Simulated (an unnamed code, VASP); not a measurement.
SbP: VASP beside the unnamed code

```
P Sb
1.0
     3.69614    0.00000    0.00000
    -1.84807    3.20095    0.00000
     0.00000    0.00000   28.00000
P Sb
1 1
Direct
  0.33333 0.66667 0.52576
  0.66667 0.33333 0.47424
```

The cell was built by a generator and needn't be a form met in nature.

Alike in both runs: functional PBE; dispersion D3(BJ); k mesh 9 × 9 × 1; occupations gaussian, width 0.02 eV; no spin polarisation.

The unnamed code relaxed the structure, and its values are those at the end. VASP's run is a single point on that final structure, the one shown.

|  | VASP | unnamed code |
| --- | --- | --- |
| version | VASP 6.6.1 | unnamed code |
| potentials or method | VASP PAW PBE potentials, release 64 (P, Sb) | scalar-relativistic, plane waves, PAW |
| plane-wave cutoff (eV) | 520 | 420 |
| valence electrons in the cell | 10 | 20 |

The unnamed code gave:

- gap on the k mesh at the Fermi level (eV): 1.66
- least direct gap on the mesh (eV): 2.22
- rms of the force components (eV/Å): 0.000

**Question.** Estimate VASP's values.

**Answer.** gap on the k mesh at the Fermi level (eV): 1.67; least direct gap on the mesh (eV): 2.21; rms of the force components (eV/Å): 0.029.

With one functional, cell and mesh, what is left measures potentials, basis and numerics. The two sets of potentials don't hold the same shells in valence.

Caveats: spin-orbit coupling is left out, which moves the levels of the heavy elements. Expect the measured gap to be larger: semilocal functionals such as PBE lack the derivative discontinuity.
